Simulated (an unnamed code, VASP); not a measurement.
# Ru (Ru(100) slab (three-index Miller notation)): VASP beside the unnamed code, part 2 of 2

One calculation is typed for both programs; each brings its own data sets and cutoff. How far apart do they land? The cell is taken from a series of runs on this material, whose earlier steps may have relaxed, scaled, displaced or heated it; both programs get it as it stands.

VASP 6.6.1 and the unnamed code.

So far: Starting point; the unnamed code: single point, PBE.

### 3. VASP: single point, PBE

Level of this step: PBE; plane waves and PAW (Ru_pv) (VASP).

The same cell, functional, mesh and smearing now go to VASP, with its own data sets and cutoff.

Lines of VASP's logs that name or quote its potential files are left out.

INCAR

```
SYSTEM = Ru
PREC = Accurate
ENCUT = 400
EDIFF = 1E-06
NELM = 120
ISMEAR = -1
SIGMA = 0.1
LREAL = .FALSE.
ALGO = Normal
GGA = PE
NBANDS = 208
LASPH = .TRUE.
LORBIT = 11
LWAVE = .FALSE.
LCHARG = .FALSE.
ISIF = 2
GGA_COMPAT = .FALSE.
KPAR = 4
```

POSCAR

```
Ru
1.0
    5.4300000000      0.0000000000      0.0000000000
    0.0000000000      4.2800000000      0.0000000000
    0.0000000000      0.0000000000     27.5400500000
Ru
24
Direct
    0.0000000000      0.0000000000      0.2723300000
    0.2500000000      0.5000000000      0.3007900000
    0.2500000000      0.0000000000      0.3577100000
    0.0000000000      0.5000000000      0.3861700000
    0.0000000000      0.0000000000      0.4430800000
    0.2500000000      0.5000000000      0.4715400000
    0.2500000000      0.0000000000      0.5284600000
    0.0000000000      0.5000000000      0.5569200000
    0.0000000000      0.0000000000      0.6138300000
    0.2500000000      0.5000000000      0.6422900000
    0.2500000000      0.0000000000      0.6992100000
    0.0000000000      0.5000000000      0.7276700000
    0.5000000000      0.0000000000      0.2723300000
    0.7500000000      0.5000000000      0.3007900000
    0.7500000000      0.0000000000      0.3577100000
    0.5000000000      0.5000000000      0.3861700000
    0.5000000000      0.0000000000      0.4430800000
    0.7500000000      0.5000000000      0.4715400000
    0.7500000000      0.0000000000      0.5284600000
    0.5000000000      0.5000000000      0.5569200000
    0.5000000000      0.0000000000      0.6138300000
    0.7500000000      0.5000000000      0.6422900000
    0.7500000000      0.0000000000      0.6992100000
    0.5000000000      0.5000000000      0.7276700000
```

KPOINTS

```
Automatic mesh
0
Gamma
4 6 1
0 0 0
```

Potentials, in the order of the species: Ru_pv (PBE family, release 64).

The run is started by

```bash
mpirun -np 4 vasp_std
```

Numbers of over 12 decimals in the logs are rounded to 6 here.

The log of the run:

```text
[banner, memory and clock lines left out]
running    4 mpi-ranks, on    1 nodes
 distrk:  each k-point on    1 cores,    4 groups
 distr:  one band on    1 cores,    1 groups

 POSCAR found type information on POSCAR Ru
 POSCAR found :  1 types and      24 ions
|                                                                             |
|               ----> ADVICE to this user running VASP <----                  |
|                                                                             |
|     You have a (more or less) 'large supercell' and for larger cells it     |
|     might be more efficient to use real-space projection operators.         |
|     Therefore, try LREAL= Auto in the INCAR file.                           |
|     Mind: For very accurate calculation, you might also keep the            |
|     reciprocal projection scheme (i.e. LREAL=.FALSE.).                      |
|                                                                             |

 LDA part: xc-table for (Slater+PW92), standard interpolation
 POSCAR, INCAR and KPOINTS ok, starting setup
 FFT: planning ... GRIDC
 FFT: planning ... GRID_SOFT
 FFT: planning ... GRID
 WAVECAR not read
 entering main loop
       N       E                     dE             d eps       ncg     rms          rms(c)
DAV:   1     0.347963911825E+04    0.34796E+04   -0.18932E+05  6232   0.134E+03
DAV:   2    -0.969798910020E+02   -0.35766E+04   -0.34336E+04  5328   0.456E+02
DAV:   3    -0.225420050660E+03   -0.12844E+03   -0.11975E+03  6112   0.834E+01
DAV:   4    -0.229578643069E+03   -0.41586E+01   -0.41142E+01  5840   0.124E+01
DAV:   5    -0.229802008011E+03   -0.22336E+00   -0.22330E+00  6736   0.237E+00    0.569E+01
DAV:   6    -0.256741160692E+03   -0.26939E+02   -0.76385E+01  5632   0.425E+01    0.579E+01
DAV:   7    -0.328258736723E+03   -0.71518E+02   -0.17571E+02  6080   0.685E+01    0.958E+01
DAV:   8    -0.228978200583E+03    0.99281E+02   -0.61180E+01  5896   0.221E+01    0.345E+01
DAV:   9    -0.229534707479E+03   -0.55651E+00   -0.64172E+01  5848   0.356E+01    0.387E+01
DAV:  10    -0.213368497502E+03    0.16166E+02   -0.22110E+01  5520   0.190E+01    0.117E+01
DAV:  11    -0.213329606301E+03    0.38891E-01   -0.21891E+00  5760   0.476E+00    0.908E+00
DAV:  12    -0.213297559931E+03    0.32046E-01   -0.20776E-01  5760   0.203E+00    0.852E+00
DAV:  13    -0.213288532556E+03    0.90274E-02   -0.11676E-01  5544   0.190E+00    0.720E+00
DAV:  14    -0.213253368201E+03    0.35164E-01   -0.26058E-02  5504   0.100E+00    0.646E+00
[...]
DAV:  24    -0.213178779646E+03   -0.10727E-03   -0.10376E-05  4632   0.583E-03    0.175E-02
DAV:  25    -0.213178929376E+03   -0.14973E-03   -0.23226E-05  4384   0.184E-02    0.956E-03
DAV:  26    -0.213179012212E+03   -0.82836E-04   -0.35053E-06  3992   0.652E-03    0.494E-03
DAV:  27    -0.213179099430E+03   -0.87218E-04   -0.27329E-06  3672   0.239E-03    0.391E-03
DAV:  28    -0.213179131983E+03   -0.32553E-04   -0.90371E-07  3344   0.190E-03    0.199E-03
DAV:  29    -0.213179151706E+03   -0.19723E-04   -0.62464E-07  3384   0.117E-03    0.845E-04
DAV:  30    -0.213179158236E+03   -0.65301E-05   -0.34371E-07  3216   0.627E-04    0.380E-04
DAV:  31    -0.213179158912E+03   -0.67663E-06   -0.38642E-08  2864   0.322E-04
   1 F= -.21317916E+03 E0= -.21268079E+03  d E =-.996737E+00
```

From OUTCAR (step 3):

```text
ion  position               nearest neighbor table
   1  0.000  0.000  0.272-   2 2.65  14 2.65   2 2.65  14 2.65  13 2.71  13 2.71  15 2.72   3 2.72

  LATTYP: Found a simple orthorhombic cell.
 ALAT       =     4.2800000000
 B/A-ratio  =     1.2686915888
 C/A-ratio  =     6.4345911215

 Subroutine GETGRP returns: Found  8 space group operations
 (whereof  4 operations were pure point group operations)

The static configuration has the point symmetry C_2v.
 The point group associated with its full space group is D_2h.

 Found     12 irreducible k-points:

   k-points           NKPTS =     12   k-points in BZ     NKDIM =     12   number of bands    NBANDS=    208

   dimension x,y,z NGX =    36 NGY =   28 NGZ =  180
   dimension x,y,z NGXF=    72 NGYF=   56 NGZF=  360

   ENCUT  =  400.0 eV  29.40 Ry    5.42 a.u.   8.85  6.98 44.91*2*pi/ulx,y,z

   NELECT =     336.0000    total number of electrons

 k-points in reciprocal lattice and weights: Automatic mesh
   0.00000000  0.00000000  0.00000000       0.042
   0.25000000  0.00000000  0.00000000       0.083
   0.50000000  0.00000000  0.00000000       0.042
   0.00000000  0.16666667  0.00000000       0.083
   0.25000000  0.16666667  0.00000000       0.167
   0.50000000  0.16666667  0.00000000       0.083
   0.00000000  0.33333333  0.00000000       0.083
   0.25000000  0.33333333  0.00000000       0.167
   0.50000000  0.33333333  0.00000000       0.083
   0.00000000  0.50000000  0.00000000       0.042
   0.25000000  0.50000000  0.00000000       0.083
   0.50000000  0.50000000  0.00000000       0.042

 average (electrostatic) potential at core
       1 -75.4256       2 -75.6878       3 -75.8735       4 -75.8499       5 -75.7931
       6 -75.7788       7 -75.7788       8 -75.7931       9 -75.8499      10 -75.8735
      11 -75.6878      12 -75.4256      13 -75.4256      14 -75.6878      15 -75.8735
      16 -75.8499      17 -75.7931      18 -75.7788      19 -75.7788      20 -75.7931
      21 -75.8499      22 -75.8735      23 -75.6878      24 -75.4256

 E-fermi :   4.2508

 k-point     1 :       0.0000    0.0000    0.0000
  band No.  band energies     occupation
    ...
    162       3.4917      1.99899
    163       3.6428      1.99543
    164       3.6887      1.99278
    165       4.1976      1.25972
    166       4.1984      1.25619
    167       4.4126      0.33088
    168       4.4136      0.32812
    169       4.4234      0.30221
    170       4.4245      0.29928
    171       4.4898      0.16789
    ...

 k-point     2 :       0.2500    0.0000    0.0000
  band No.  band energies     occupation
    ...
    164       3.6907      1.99264
    165       4.0487      1.76585
    166       4.0774      1.69978
    167       4.1803      1.33833
    168       4.3560      0.51763
    169       4.3753      0.44710
    170       4.3798      0.43166
    171       4.4790      0.18527
    172       4.4874      0.17159
    173       4.4935      0.16217
    ...

 k-point     3 :       0.5000    0.0000    0.0000
  band No.  band energies     occupation
    ...
    174       4.2469      1.01960
    175       4.3010      0.75394
    176       4.3010      0.75394
    177       4.3254      0.64316
    178       4.3254      0.64316
    179       4.5859      0.06770
    180       4.5859      0.06770
    181       4.9086      0.00278
    182       4.9086      0.00278
    183       4.9309      0.00222
    ...

  Total      -11.5912515     -8.0481687     -5.4171449      0.0000000      0.0000000      0.0000000
  in kB      -29.0156691    -20.1464870    -13.5604066      0.0000000      0.0000000      0.0000000
  external PRESSURE =     -20.9075209 kB  Pullay stress =       0.0000000 kB

  energy-cutoff  :      400.00
  volume of cell :      640.04
      direct lattice vectors                 reciprocal lattice vectors
     5.430000000  0.000000000  0.000000000     0.184162063  0.000000000  0.000000000
     0.000000000  4.280000000  0.000000000     0.000000000  0.233644860  0.000000000
     0.000000000  0.000000000 27.540050000     0.000000000  0.000000000  0.036310755

 POSITION                                       TOTAL-FORCE (eV/Angst)
 -----------------------------------------------------------------------------------
      0.00000      0.00000      7.49998         0.000000      0.000000      0.734649
      1.35750      2.14000      8.28377         0.000000      0.000000     -0.173302
      1.35750      0.00000      9.85135        -0.000000      0.000000     -0.532106
      0.00000      2.14000     10.63514         0.000000     -0.000000     -0.218193
      0.00000      0.00000     12.20245         0.000000      0.000000     -0.059294
      1.35750      2.14000     12.98624         0.000000     -0.000000      0.004808
      1.35750      0.00000     14.55381         0.000000      0.000000     -0.004808
      0.00000      2.14000     15.33760         0.000000     -0.000000      0.059294
      0.00000      0.00000     16.90491         0.000000      0.000000      0.218193
      1.35750      2.14000     17.68870         0.000000     -0.000000      0.532106
      1.35750      0.00000     19.25628        -0.000000      0.000000      0.173302
      0.00000      2.14000     20.04007         0.000000      0.000000     -0.734649
      2.71500      0.00000      7.49998         0.000000     -0.000000      0.734649
      4.07250      2.14000      8.28377         0.000000     -0.000000     -0.173302
      4.07250      0.00000      9.85135        -0.000000      0.000000     -0.532106
      2.71500      2.14000     10.63514         0.000000      0.000000     -0.218193
      2.71500      0.00000     12.20245         0.000000      0.000000     -0.059294
      4.07250      2.14000     12.98624         0.000000     -0.000000      0.004808
      4.07250      0.00000     14.55381         0.000000      0.000000     -0.004808
      2.71500      2.14000     15.33760        -0.000000     -0.000000      0.059294
      2.71500      0.00000     16.90491         0.000000      0.000000      0.218193
      4.07250      2.14000     17.68870        -0.000000     -0.000000      0.532106
      4.07250      0.00000     19.25628         0.000000      0.000000      0.173302
      2.71500      2.14000     20.04007         0.000000      0.000000     -0.734649
 -----------------------------------------------------------------------------------
    total drift:                                0.000000      0.000000     -0.000000

  FREE ENERGIE OF THE ION-ELECTRON SYSTEM (eV)
  ---------------------------------------------------
  free  energy   TOTEN  =      -213.1791589124 eV

  energy  without entropy=     -212.1824220690  energy(sigma->0) =     -212.68079049

 total charge
# of ion       s       p       d       tot
------------------------------------------
    1        0.373   6.182   5.961  12.516
    2        0.400   6.252   5.925  12.577
    3        0.400   6.300   5.943  12.643
    4        0.398   6.307   5.947  12.652
    5        0.403   6.310   5.947  12.659
    6        0.402   6.310   5.947  12.659
    7        0.402   6.310   5.947  12.659
    8        0.403   6.310   5.947  12.659
    9        0.398   6.307   5.947  12.652
   10        0.400   6.300   5.943  12.643
   11        0.400   6.252   5.925  12.577
   12        0.373   6.182   5.961  12.516
   13        0.373   6.182   5.961  12.516
   14        0.400   6.252   5.925  12.577
   15        0.400   6.300   5.943  12.643
   16        0.398   6.307   5.947  12.652
   17        0.403   6.310   5.947  12.659
   18        0.402   6.310   5.947  12.659
   19        0.402   6.310   5.947  12.659
   20        0.403   6.310   5.947  12.659
   21        0.398   6.307   5.947  12.652
   22        0.400   6.300   5.943  12.643
   23        0.400   6.252   5.925  12.577
   24        0.373   6.182   5.961  12.516
--------------------------------------------------
tot          9.504 150.645 142.681 302.830

[... 3 further parts left out ...]
```

### 4. Side by side

Known differences besides the potentials themselves: the data sets differ in valence electrons: 384 a cell in the unnamed code, 336 in VASP; the data sets hold 384 valence electrons in the unnamed code (default PAW (the set named soft_2) files) and 336 in VASP; the cutoff is 420 eV in the unnamed code and 400 eV in VASP. Total energies have different zeros and are not compared.

Forces on 10 of the 24 atoms, those with the largest forces and the largest differences (eV/Å; atoms numbered as in POSCAR):

```csv
atom,"unnamed code x, y, z","VASP x, y, z"
Ru1,"0.000, 0.000, 0.739","0.000, 0.000, 0.735"
Ru2,"0.000, 0.000, -0.168","0.000, 0.000, -0.173"
Ru10,"0.000, 0.000, 0.530","0.000, 0.000, 0.532"
Ru11,"0.000, 0.000, 0.168","0.000, 0.000, 0.173"
Ru12,"0.000, 0.000, -0.739","0.000, 0.000, -0.735"
Ru13,"0.000, 0.000, 0.739","0.000, 0.000, 0.735"
Ru14,"0.000, 0.000, -0.168","0.000, 0.000, -0.173"
Ru15,"0.000, 0.000, -0.530","0.000, 0.000, -0.532"
Ru22,"0.000, 0.000, 0.530","0.000, 0.000, 0.532"
Ru24,"0.000, 0.000, -0.739","0.000, 0.000, -0.735"
```

The forces differ by 1.8 meV/Å r.m.s., which is 0.8 % of the r.m.s. force of 0.22 eV/Å (both taken over all components).

### 5. What came out

```json
{
 "r.m.s. force difference (single point, PBE)": "0.81 % of the r.m.s. force"
}
```

What this shows: The r.m.s. force difference is 0.81 % of the r.m.s. force (single point, PBE), within the 3 % picked in this series as the mark of a large difference. 1 further run of this series is not shown here. Such differences can come from data sets, numerical settings and the points named under the comparisons, not from the functional's error against experiment.

[Lines on the potential files, build, host, timing and source positions are cut from VASP's logs without a mark.]

[Logs are printed without paths, hosts, clocks, repeated set-up lines and the standing remarks that a program may print on its own settings, such as how far it seeks lower states.]

[Hosts, paths, dates, database ids (printed as entryN), source tags and the programs' standing remarks are cut or masked in the printed files.]
